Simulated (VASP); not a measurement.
# LuAs (zincblende type) (F-43m) in VASP: single point with LDA

Aim: the single point of LuAs (zincblende type) with LDA.

Everything below comes from runs of VASP 6.6.1. Logs are shortened: lines on timing, memory, paths and dates and some standing lists are left out, and cuts for length are marked.

## Step 1: The cell of the first run

It takes space group F-43m (No. 216, cubic). The conventional cell has a = 4.981 Å, b = 4.981 Å, c = 4.981 Å, α = 90.00°, β = 90.00°, γ = 90.00°. Within 2.9 Å of Lu (site symmetry -43m) lie 4 As at 2.16 Å. As (site symmetry -43m) has 4 Lu at 2.16 Å within 2.9 Å.

## Step 2: Single point, LDA

INCAR

```
SYSTEM = LuAs
PREC = Accurate
ENCUT = 600
EDIFF = 1E-6
ISMEAR = -4
SIGMA = 0.1
LREAL = .FALSE.
LASPH = .TRUE.
NELM = 120
ALGO = Normal
ISIF = 2
LWAVE = .FALSE.
LCHARG = .FALSE.
GGA = CA
NBANDS = 22
GGA_COMPAT = .FALSE.
```

KPOINTS

```
Automatic mesh
0
G
  11 11 11
  0 0 0
```

POSCAR

```
LuAs
1.0
    0.0000000000      2.4906942427      2.4906942427
    2.4906942427      0.0000000000      2.4906942427
    2.4906942427      2.4906942427      0.0000000000
Lu As
1 1
Direct
    0.0000000000      0.0000000000      0.0000000000
    0.2500000000      0.2500000000      0.2500000000
```

Potentials or basis: VASP PAW PBE potentials, release 64 (Lu, As).

Command:

```sh
> cat potpaw_PBE.64/Lu/POTCAR potpaw_PBE.64/As/POTCAR > POTCAR
> mpirun -np 1 vasp_std > vasp.out
```

OUTCAR:

```text
SYSTEM = LuAs
   PREC = Accurate
   ENCUT = 600
   EDIFF = 1E-6
   ISMEAR = -4
   LREAL = .FALSE.
   LASPH = .TRUE.
   NELM = 120
   ISIF = 2
   GGA = CA

 ion  position               nearest neighbor table
   1  0.000  0.000  0.000-   2 2.16   2 2.16   2 2.16   2 2.16
   2  0.250  0.250  0.250-   1 2.16   1 2.16   1 2.16   1 2.16

  LATTYP: Found a face centered cubic cell.
 ALAT       =     4.9813884854

  Lattice vectors:

 A1 = (   0.0000000000,   2.4906942427,   2.4906942427)
 A2 = (   2.4906942427,   0.0000000000,   2.4906942427)
 A3 = (   2.4906942427,   2.4906942427,   0.0000000000)

Analysis of symmetry for initial positions (statically):
=====================================================================
 Subroutine PRICEL returns:
 Original cell was already a primitive cell.

 Routine SETGRP: Setting up the symmetry group for a
 face centered cubic supercell.

 Subroutine GETGRP returns: Found 24 space group operations
 (whereof 24 operations were pure point group operations)
 out of a pool of 48 trial point group operations.

The static configuration has the point symmetry T_d .

Analysis of symmetry for dynamics (positions and initial velocities):
=====================================================================
 Subroutine PRICEL returns:
 Original cell was already a primitive cell.

 Routine SETGRP: Setting up the symmetry group for a
 face centered cubic supercell.

 Subroutine GETGRP returns: Found 24 space group operations
 (whereof 24 operations were pure point group operations)
 out of a pool of 48 trial point group operations.

The dynamic configuration has the point symmetry T_d .

 Subroutine INISYM returns: Found 24 space group operations
 (whereof 24 operations are pure point group operations),
 and found     1 'primitive' translations

----------------------------------------------------------------------------------------

                                     Primitive cell

  volume of cell :      30.9023

  direct lattice vectors                    reciprocal lattice vectors
     0.000000000  2.490694243  2.490694243    -0.200747242  0.200747242  0.200747242
     2.490694243  0.000000000  2.490694243     0.200747242 -0.200747242  0.200747242
     2.490694243  2.490694243  0.000000000     0.200747242  0.200747242 -0.200747242

  length of vectors
     3.522373578  3.522373578  3.522373578     0.347704423  0.347704423  0.347704423

  position of ions in fractional coordinates (direct lattice)
     0.000000000  0.000000000  0.000000000
     0.250000000  0.250000000  0.250000000

  ion indices of the primitive-cell ions
   primitive index   ion index
                 1           1
                 2           2

----------------------------------------------------------------------------------------

 KPOINTS: Automatic mesh

Automatic generation of k-mesh.
 Grid dimensions read from file:
 generate k-points for:   11   11   11

 Generating k-lattice:

  Cartesian coordinates                     Fractional coordinates (reciprocal lattice)
    -0.018249749  0.018249749  0.018249749     0.090909091  0.000000000  0.000000000
     0.018249749 -0.018249749  0.018249749     0.000000000  0.090909091  0.000000000
     0.018249749  0.018249749 -0.018249749     0.000000000  0.000000000  0.090909091

  Length of vectors
     0.031609493  0.031609493  0.031609493

  Shift w.r.t. Gamma in fractional coordinates (k-lattice)
     0.000000000  0.000000000  0.000000000

 TETIRR: Found    201 inequivalent tetrahedra from     7986

 Subroutine IBZKPT returns following result:
 ===========================================

 Found     56 irreducible k-points:

 Following reciprocal coordinates:
            Coordinates               Weight
  0.000000  0.000000  0.000000      1.000000
  0.090909  0.000000  0.000000      8.000000
  0.181818  0.000000  0.000000      8.000000
  0.272727  0.000000  0.000000      8.000000
  0.363636  0.000000  0.000000      8.000000
  0.454545  0.000000  0.000000      8.000000
[... 16 lines left out ...]
 -0.272727  0.181818  0.000000     24.000000
 -0.181818  0.181818  0.000000     12.000000
 [... further k-points ...]
   k-points           NKPTS =     56   k-points in BZ     NKDIM =     56   number of bands    NBANDS=     22
   number of dos      NEDOS =    301   number of ions     NIONS =      2
   total plane-waves  NPLWV =  21952
   dimension x,y,z NGX =    28 NGY =   28 NGZ =   28
   dimension x,y,z NGXF=    56 NGYF=   56 NGZF=   56
   ions per type =               1   1
   NGX,Y,Z   is equivalent  to a cutoff of  13.22, 13.22, 13.22 a.u.
   NGXF,Y,Z  is equivalent  to a cutoff of  26.43, 26.43, 26.43 a.u.
 SYSTEM =  LuAs
   PREC   = accura    normal or accurate (medium, high low for compatibility)
   ISTART =      0    job   : 0-new  1-cont  2-samecut
   ICHARG =      2    charge: 1-file 2-atom 10-const
   ISPIN  =      1    spin polarized calculation?
   LNONCOLLINEAR =      F non collinear calculations
   LSORBIT =      F    spin-orbit coupling
   LASPH  =      T    aspherical Exc in radial PAW
   ENCUT  =  600.0 eV  44.10 Ry    6.64 a.u.   7.04  7.04  7.04*2*pi/ulx,y,z
   NELM   =    120;   NELMIN=  2; NELMDL= -5     # of ELM steps
   EDIFF  = 0.1E-05   stopping-criterion for ELM
   LREAL  =      F    real-space projection
   EDIFFG = 0.1E-04   stopping-criterion for IOM
   NSW    =      0    number of steps for IOM
   IBRION =     -1    ionic relax: 0-MD 1-quasi-New 2-CG
   NFREE  =      0    steps in history (QN), initial steepest desc. (CG)
   ISIF   =      2    stress and relaxation
   ISYM   =      2    0-nonsym 1-usesym 2-fastsym
   POTIM  = 0.5000    time-step for ionic-motion
   TEBEG  =    0.0;   TEEND  =   0.0 temperature during run
   PSTRESS=    0.0 pullay stress
   NELECT =      30.0000    total number of electrons
   NUPDOWN=      -1.0000    fix difference up-down
   EMIN   =  10.00;   EMAX   =-10.00  energy-range for DOS
   EFERMI =   0.00;   METHOD = LEGACY
   ISMEAR =    -4;   SIGMA  =   0.10  broadening in eV -4-tet -1-fermi 0-gaus
   EFERMI_NEDOS =   21; number of points for ismear=-14 and -15
   IALGO  =     38    algorithm
   IMIX   =      4    mixing-type and parameters
     AMIX     =   0.40;   BMIX     =  1.00
     AMIX_MAG =   1.60;   BMIX_MAG =  1.00
  volume/ion in A,a.u.               =      15.45       104.27
  Fermi-wavevector in a.u.,A,eV,Ry     =   1.621007  3.063259 35.751526  2.627663
  Thomas-Fermi vector in A             =   2.714853
   LORBIT       =      0    0 simple, 1 ext, 2 COOP (PROOUT), +10 PAW based schemes
   GGA     = CA    functional components
   LHFCALC =     F    Hartree Fock is set to
   AEXX    =    0.0000 exact exchange contribution
   IVDW    =     0    specifies the selected vdW correction
   LEPSILON=     F    determine dielectric tensor
   LRPA    =     F    only Hartree local field effects (RPA)
 non-spin polarized calculation
 Fermi weights with tetrahedron method witout Bloechl corrections
  energy-cutoff  :      600.00
  volume of cell :       30.90
 maximum number of plane-waves:      1042
   NGX = 13   NGY = 13   NGZ = 13

 number of electron      29.9999998 magnetization

 Free energy of the ion-electron system (eV)
  ---------------------------------------------------
  ext. energy  EPLUGINS =         0.00000000
  ---------------------------------------------------
  free energy    TOTEN  =        -5.22950361 eV

  energy without entropy =       -5.22950361  energy(sigma->0) =       -5.22950361

 E-fermi :   5.7997     XC(G=0): -12.8794

 val. band max:        5.8929688895   @ k =   0.4545   0.4545   0.0000
 cond. band min:       5.3970284710   @ k =   0.3636   0.3636   0.0000
 fundamental gap:     -0.4959404185
 Fermi energy:         5.7996769635

 k-point     1 :       0.0000    0.0000    0.0000
  band No.  band energies     occupation
      1     -49.2329      2.00000
      2     -20.2763      2.00000
      3     -20.2763      2.00000
      4     -20.2763      2.00000
      5      -7.4059      2.00000
      6       1.0709      2.00000
[... 14 lines left out ...]
     21      15.0962      0.00000
     22      19.8011      0.00000

 k-point     2 :       0.0909    0.0000    0.0000
  band No.  band energies     occupation
      1     -49.2290      2.00000
      2     -20.3565      2.00000
      3     -20.2864      2.00000
      4     -20.2864      2.00000
      5      -7.2076      2.00000
      6       1.0364      2.00000
[... 14 lines left out ...]
     21      15.6061      0.00000
     22      20.2634      0.00000

 k-point     3 :       0.1818    0.0000    0.0000
  band No.  band energies     occupation
      1     -49.2185      2.00000
      2     -20.5640      2.00000
      3     -20.3133      2.00000
      4     -20.3133      2.00000
      5      -6.6787      2.00000
      6       0.9683      2.00000
[... 14 lines left out ...]
     21      16.8110      0.00000
     22      17.8835      0.00000

 k-point     4 :       0.2727    0.0000    0.0000
  band No.  band energies     occupation
      1     -49.2046      2.00000
      2     -20.8209      2.00000
      3     -20.3483      2.00000
      4     -20.3483      2.00000
      5      -5.9995      2.00000
      6       0.9551      2.00000
[... 14 lines left out ...]
     21      17.0071      0.00000
     22      17.0071      0.00000

 k-point     5 :       0.3636    0.0000    0.0000
  band No.  band energies     occupation
      1     -49.1918      2.00000
      2     -21.0441      2.00000
      3     -20.3801      2.00000
      4     -20.3801      2.00000
      5      -5.4052      2.00000
      6       1.0763      2.00000
[... 14 lines left out ...]
     21      15.1931      0.00000
     22      18.4958      0.00000

 k-point     6 :       0.4545    0.0000    0.0000
  band No.  band energies     occupation
      1     -49.1842      2.00000
      2     -21.1716      2.00000
      3     -20.3988      2.00000
      4     -20.3988      2.00000
      5      -5.0770      2.00000
      6       1.1884      2.00000
[... 14 lines left out ...]
     21      13.6030      0.00000
     22      21.0779      0.00000

 k-point     7 :       0.0909    0.0909    0.0000
  band No.  band energies     occupation
      1     -49.2277      2.00000
      2     -20.3589      2.00000
      3     -20.3018      2.00000
      4     -20.3018      2.00000
      5      -7.1405      2.00000
      6       0.9943      2.00000
[... 324 lines left out ...]
      6       0.7935      2.00000
[... 14 lines left out ...]
     21      16.2300      0.00000
     22      19.7750      0.00000

 k-point    21 :      -0.4545    0.1818    0.0000
  band No.  band energies     occupation
      1     -49.1771      2.00000
      2     -21.1274      2.00000
      3     -20.5639      2.00000
      4     -20.4503      2.00000
      5      -4.5971      2.00000
      6       1.0085      2.00000
[... 14 lines left out ...]
     21      15.0134      0.00000
     22      20.9776      0.00000

 k-point    22 :      -0.3636    0.1818    0.0000
  band No.  band energies     occupation
      1     -49.1796      2.00000
      2     -21.0878      2.00000
      3     -20.5780      2.00000
      4     -20.4216      2.00000
      5      -4.7137      2.00000
      6       1.0401      2.00000
[... 14 lines left out ...]
     21      15.4363      0.00000
     22      19.2495      0.00000

 k-point    23 :      -0.2727    0.1818    0.0000
  band No.  band energies     occupation
      1     -49.1881      2.00000
      2     -20.9689      2.00000
      3     -20.5491      2.00000
      4     -20.3813      2.00000
      5      -5.1274      2.00000
      6       0.9309      2.00000
[... 14 lines left out ...]
     21      17.0434      0.00000
     22      17.3706      0.00000

 k-point    24 :      -0.1818    0.1818    0.0000
  band No.  band energies     occupation
      1     -49.1999      2.00000
      2     -20.8135      2.00000
      3     -20.4754      2.00000
      4     -20.3422      2.00000
      5      -5.7283      2.00000
      6       0.8602      2.00000
[... 14 lines left out ...]
     21      16.6326      0.00000
     22      18.8992      0.00000

 [... further k-points ...]

------------------------ aborting loop because EDIFF is reached ----------------------------------------

  FORCE on cell =-STRESS in cart. coord.  units (eV):
  Direction    XX          YY          ZZ          XY          YZ          ZX
  --------------------------------------------------------------------------------------
  -------------------------------------------------------------------------------------
  Total       24.7894417     24.7894417     24.7894417      0.0000000      0.0000000      0.0000000
  in kB     1285.2454721   1285.2454721   1285.2454721      0.0000000      0.0000000      0.0000000
  external PRESSURE =    1285.2454721 kB  Pullay stress =       0.0000000 kB

 VOLUME and BASIS-vectors are now :
 -----------------------------------------------------------------------------
  energy-cutoff  :      600.00
  volume of cell :       30.90
      direct lattice vectors                 reciprocal lattice vectors
     0.000000000  2.490694243  2.490694243    -0.200747242  0.200747242  0.200747242
     2.490694243  0.000000000  2.490694243     0.200747242 -0.200747242  0.200747242
     2.490694243  2.490694243  0.000000000     0.200747242  0.200747242 -0.200747242

 POSITION                                       TOTAL-FORCE (eV/Angst)
 -----------------------------------------------------------------------------------
      0.00000      0.00000      0.00000        -0.000000      0.000000     -0.000000
      1.24535      1.24535      1.24535         0.000000     -0.000000      0.000000
 -----------------------------------------------------------------------------------
    total drift:                                0.000001      0.000001      0.000001

  FREE ENERGIE OF THE ION-ELECTRON SYSTEM (eV)
  ---------------------------------------------------
  free  energy   TOTEN  =        -5.2295036105 eV

  energy  without entropy=       -5.2295036105  energy(sigma->0) =       -5.22950361
```

Wall time 30 s (1 thread of Intel Xeon 8481C, shared host); peak memory 0.19 GiB.

What came out:

```
Free energy            : -5.2295 eV
Pressure               : 128.5 GPa
Band gap on the k mesh : zero (bands 15 and 16 overlap by 0.50 eV)
```

Caveat: the cell stands under pressure; semilocal functionals underestimate gaps, and a narrow one can read as zero; the PAW data sets were made with another functional, which shifts forces and pressure a little; spin-orbit coupling is left out, which moves the levels of the heavy elements; tetrahedron occupations give inexact forces and stress in metals.
